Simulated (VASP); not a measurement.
Method: rev-vdW-DF2, VASP's PBE PAW potentials (set 64) (plane waves; VASP 6.6.1).

VASP input:

### POSCAR
```
K2S
7.3702440
  0.0000000000   0.4999999672   0.4999999672
  0.4999999672   0.0000000000   0.4999999672
  0.4999999672   0.4999999672   0.0000000000
K S
2 1
direct
  0.2500000000   0.2500000000   0.2500000000
  0.7500000000   0.7500000000   0.7500000000
  0.0000000000   0.0000000000   0.0000000000
```

INCAR:
```
AGGAC = 0.0
ALGO = Normal
EDIFF = 1E-7
ENCUT = 520
GGA = MK
ISIF = 2
ISMEAR = -5
LASPH = .TRUE.
LCHARG = .TRUE.
LEFG = .TRUE.
LORBIT = 11
LREAL = .FALSE.
LUSE_VDW = .TRUE.
LWAVE = .FALSE.
NEDOS = 601
NELM = 100
PARAM1 = 0.1234568
PARAM2 = 0.7114
PREC = Accurate
SYSTEM = K2S
ZAB_VDW = -1.8867
```

KPOINTS:
```
Automatic mesh
0
Gamma
 6 6 6
0 0 0
```

POTCAR, in this order: K_sv S (PBE.64 set). Program: vasp_std.

Output of the run:

**OSZICAR**
```
       N       E                     dE             d eps       ncg     rms          rms(c)
DAV:   1     0.166462169855E+03    0.16646E+03   -0.11393E+04   512   0.131E+03
DAV:   2     0.742111533473E+01   -0.15904E+03   -0.15774E+03   568   0.345E+02
DAV:   3    -0.549311236168E+01   -0.12914E+02   -0.12895E+02   968   0.780E+01
DAV:   4    -0.577493573588E+01   -0.28182E+00   -0.28174E+00   728   0.109E+01
DAV:   5    -0.578727155555E+01   -0.12336E-01   -0.12336E-01   832   0.143E+00    0.559E+00
DAV:   6    -0.439928198961E+01    0.13880E+01   -0.43376E+00   616   0.890E+00    0.507E+00
DAV:   7    -0.431369226309E+01    0.85590E-01   -0.10551E+00   656   0.381E+00    0.393E+00
DAV:   8    -0.431825122750E+01   -0.45590E-02   -0.22321E-01   584   0.212E+00    0.552E-01
DAV:   9    -0.430823687415E+01    0.10014E-01   -0.69825E-02   600   0.878E-01    0.484E-01
DAV:  10    -0.431044588626E+01   -0.22090E-02   -0.42919E-03   536   0.342E-01    0.130E-01
DAV:  11    -0.431039669219E+01    0.49194E-04   -0.16486E-03   680   0.140E-01    0.462E-02
DAV:  12    -0.431045722770E+01   -0.60536E-04   -0.30093E-04   584   0.612E-02    0.594E-02
DAV:  13    -0.431045792761E+01   -0.69991E-06   -0.84733E-05   784   0.323E-02    0.667E-03
DAV:  14    -0.431045808012E+01   -0.15251E-06   -0.23562E-06   576   0.791E-03    0.312E-03
DAV:  15    -0.431045809452E+01   -0.14407E-07   -0.23431E-07   504   0.237E-03
   1 F= -.43104581E+01 E0= -.43104581E+01  d E =0.000000E+00
```

### OUTCAR
```
------------------------ aborting loop because EDIFF is reached ----------------------------------------
  FORCE on cell =-STRESS in cart. coord.  units (eV):
  Direction    XX          YY          ZZ          XY          YZ          ZX
  --------------------------------------------------------------------------------------
  Total        0.0422459      0.0422459      0.0422459      0.0000000      0.0000000      0.0000000
  in kB        0.6762539      0.6762539      0.6762539      0.0000000      0.0000000      0.0000000
  external PRESSURE =       0.6762539 kB  Pullay stress =       0.0000000 kB
  volume of cell :      100.09
      direct lattice vectors                 reciprocal lattice vectors
     0.000000000  3.685121759  3.685121759    -0.135680727  0.135680727  0.135680727
     3.685121759  0.000000000  3.685121759     0.135680727 -0.135680727  0.135680727
     3.685121759  3.685121759  0.000000000     0.135680727  0.135680727 -0.135680727
  FREE ENERGIE OF THE ION-ELECTRON SYSTEM (eV)
  ---------------------------------------------------
  free  energy   TOTEN  =        -4.3104580945 eV

  energy  without entropy=       -4.3104580945  energy(sigma->0) =       -4.31045809

 total charge

# of ion       s       p       d       tot
------------------------------------------
    1        1.965   5.547   0.036   7.548
    2        1.965   5.547   0.036   7.548
    3        1.320   2.395   0.000   3.714
--------------------------------------------------
tot          5.249  13.488   0.072  18.809

 Electric field gradients after diagonalization (V/A^2)
 (convention: |V_zz| > |V_xx| > |V_yy|)
----------------------------------------------------------------------
 ion       V_xx      V_yy      V_zz     asymmetry (V_yy - V_xx)/ V_zz
----------------------------------------------------------------------
   1      -0.000    -0.000     0.000       0.000
   2      -0.000    -0.000     0.000       0.000
   3       0.000     0.000    -0.001       0.000
```
(Selected blocks of OUTCAR.)

The compound is K2S in the antifluorite structure. It was relaxed first.
